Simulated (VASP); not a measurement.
OSZICAR of a VASP run on Hg8Te8 (pure zinc-blende HgTe in a 16-atom supercell, cell and atoms relaxed):

### OSZICAR
```
       N       E                     dE             d eps       ncg     rms          rms(c)
DAV:   1     0.858051981787E+03    0.85805E+03   -0.53548E+04  1376   0.117E+03
DAV:   2     0.254160496660E+02   -0.83264E+03   -0.80274E+03  1562   0.293E+02
DAV:   3    -0.296873229950E+02   -0.55103E+02   -0.54363E+02  1584   0.729E+01
DAV:   4    -0.307864681834E+02   -0.10991E+01   -0.10958E+01  1570   0.947E+00
DAV:   5    -0.308044892568E+02   -0.18021E-01   -0.18017E-01  1566   0.131E+00    0.182E+01
DAV:   6    -0.292207696656E+02    0.15837E+01   -0.43394E+00  1526   0.116E+01    0.144E+01
DAV:   7    -0.292178029749E+02    0.29667E-02   -0.15641E+00  1438   0.352E+00    0.536E+00
DAV:   8    -0.292021626747E+02    0.15640E-01   -0.16888E-01  1480   0.212E+00    0.168E+00
DAV:   9    -0.292033099270E+02   -0.11473E-02   -0.17291E-02  1436   0.690E-01    0.555E-01
DAV:  10    -0.292030386806E+02    0.27125E-03   -0.24982E-03  1572   0.233E-01    0.122E-01
DAV:  11    -0.292031298960E+02   -0.91215E-04   -0.12142E-03  1438   0.144E-01    0.922E-02
DAV:  12    -0.292031108375E+02    0.19059E-04   -0.12675E-04  1448   0.544E-02    0.690E-02
DAV:  13    -0.292031149236E+02   -0.40861E-05   -0.10215E-04  1498   0.312E-02    0.616E-02
DAV:  14    -0.292031155085E+02   -0.58484E-06   -0.18530E-05  1420   0.164E-02    0.322E-02
DAV:  15    -0.292031171632E+02   -0.16547E-05   -0.30876E-06  1104   0.368E-03    0.228E-03
DAV:  16    -0.292031184007E+02   -0.12375E-05   -0.37566E-07   796   0.166E-03    0.118E-02
DAV:  17    -0.292031177183E+02    0.68246E-06   -0.85701E-08   778   0.828E-04
   1 F= -.29203118E+02 E0= -.29203910E+02  d E =-.292031E+02
       N       E                     dE             d eps       ncg     rms          rms(c)
DAV:   1    -0.293156501177E+02   -0.11253E+00   -0.24283E+00  1434   0.776E+00    0.247E+00
DAV:   2    -0.292183478627E+02    0.97302E-01   -0.28361E-01  1400   0.314E+00    0.740E-01
DAV:   3    -0.292086854862E+02    0.96624E-02   -0.34557E-02  1396   0.717E-01    0.792E-01
DAV:   4    -0.292071839247E+02    0.15016E-02   -0.38436E-03  1410   0.247E-01    0.174E-01
DAV:   5    -0.292066267101E+02    0.55721E-03   -0.26488E-03  1450   0.256E-01    0.122E-01
DAV:   6    -0.292066613810E+02   -0.34671E-04   -0.21828E-04  1432   0.769E-02    0.801E-02
DAV:   7    -0.292066462143E+02    0.15167E-04   -0.61620E-05  1494   0.407E-02    0.237E-02
DAV:   8    -0.292066506554E+02   -0.44411E-05   -0.18726E-05  1456   0.127E-02    0.143E-02
DAV:   9    -0.292066506957E+02   -0.40283E-07   -0.38042E-07   784   0.229E-03
   2 F= -.29206651E+02 E0= -.29207367E+02  d E =-.353298E-02
```

**Question.** Which electronic solver shows in the log?

**Answer.** It is blocked Davidson (ALGO = Normal, or the opening steps of other solvers). The INCAR had ALGO = Normal.

**Question.** Can the final energy be trusted as converged?

**Answer.** Self-consistency was reached. It stopped with EDIFF = 1E-6, NELM = 100, NSW = 60 and EDIFFG = -0.02 after 2 ionic steps (PBE GGA, plane waves, VASP's PBE PAW potentials (set 64)).

The cell is a supercell.
